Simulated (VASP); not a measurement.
Consider the following.

```xyz
3
Lattice="1.7553 -3.0402 0.0000 1.7553 3.0402 0.0000 0.0000 0.0000 6.1753" Properties=species:S:1:pos:R:3 pbc="T T T"
Ti     0.0000     0.0000     0.0000
Se     1.7553     1.0134     1.5062
Se     1.7553    -1.0134     4.6691
```

Calculation: SCAN meta-GGA, VASP's PBE PAW potentials (set 64) (plane waves; VASP). Numerical set-up: 520 eV cut-off, 10×10×5 Γ-centred mesh, first-order Methfessel-Paxton smearing of 0.10 eV, potentials Ti_sv Se.

The ions and cell shape at fixed volume are relaxed. Give the cell that the relaxation ends in.

```xyz
3
Lattice="1.7647 -3.0566 0.0000 1.7647 3.0566 0.0000 0.0000 0.0000 6.1095" Properties=species:S:1:pos:R:3 pbc="T T T"
Ti     0.0000     0.0000     0.0000
Se     1.7647     1.0189     1.5239
Se     1.7647    -1.0189     4.5855
```
Space group P-3m1 (164), at a tolerance of 0.03 Å.

How much energy does the relaxation gain?

The energy (σ→0) changes by -3.7 meV/atom, in 5 ionic steps.

The compound is TiSe2 in the 1T layered structure. This cell is one point of a volume scan, at 0.97 of the reference volume. Symmetry was kept, so distortions that lower it aren't found.
